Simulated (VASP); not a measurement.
Input:

```
InP
1.0
    0.00000     2.97797     2.97797
    2.97797     0.00000     2.97797
    2.97797     2.97797     0.00000
In P
1 1
Direct
  0.00000   0.00000   0.00000
  0.25000   0.25000   0.25000
```

All values below come from PBE GGA, VASP's PBE PAW potentials (set 64) (plane waves; VASP). Run with 480 eV cut-off, 8×8×8 Γ-centred mesh, Gaussian smearing of 0.050 eV, potentials In_d P.

Unless said otherwise, spin-orbit coupling is left out, though it shifts the bands of the heavy elements here.

Each row applies one change to this cell, which was relaxed at other settings and keeps the small stress of the first row; at a fixed cut-off the stress holds a Pulay part, so it need not integrate to ΔE exactly. Stress is in GPa, positive when the cell is compressed; gaps are those on the k-mesh, and 0.00 means metallic.

```
change                                            ΔE (meV/atom)         σxx         σyy         σzz  largest shear component, with its sign (GPa)    gap (eV)
------------------------------------------------  -------------  ----------  ----------  ----------  --------------------------------------------  ----------
none                                                        0.0        0.07        0.07        0.07                                          0.00        0.45
isotropic strain of +4.0 %                                 59.1       -5.20       -5.20       -5.20                                          0.00        0.00
shear strain γ_xy = +4.0 % with the ions relaxed     (withheld)  (withheld)  (withheld)  (withheld)                                    (withheld)  (withheld)
uniaxial strain of -1.5 % along x                           1.9        1.40        0.80        0.80                                          0.00        0.49
biaxial strain of -2.0 % in the xy plane             (withheld)  (withheld)  (withheld)  (withheld)                                    (withheld)  (withheld)
uniaxial strain of +0.5 % along x                           0.1       -0.37       -0.16       -0.16                                          0.00        0.41
shear strain γ_xz = -4.0 %                                  8.1        0.23        0.19        0.23                                          2.45        0.39
```

Task: Complete the blanks.

Result: 
- shear strain γ_xy = +4.0 % with the ions relaxed, ΔE (meV/atom): 5.5
- shear strain γ_xy = +4.0 % with the ions relaxed, σxx: 0.10
- shear strain γ_xy = +4.0 % with the ions relaxed, σyy: 0.10
- shear strain γ_xy = +4.0 % with the ions relaxed, σzz: 0.05
- shear strain γ_xy = +4.0 % with the ions relaxed, largest shear component, with its sign (GPa): -1.67
- shear strain γ_xy = +4.0 % with the ions relaxed, gap (eV): 0.31
- biaxial strain of -2.0 % in the xy plane, ΔE (meV/atom): 9.8
- biaxial strain of -2.0 % in the xy plane, σxx: 2.99
- biaxial strain of -2.0 % in the xy plane, σyy: 2.99
- biaxial strain of -2.0 % in the xy plane, σzz: 2.15
- biaxial strain of -2.0 % in the xy plane, largest shear component, with its sign (GPa): 0.00
- biaxial strain of -2.0 % in the xy plane, gap (eV): 0.64

Failed runs are left out, and for metals the shear rows, which the mesh's noise covers.

The compound is InP in the zinc blende structure.
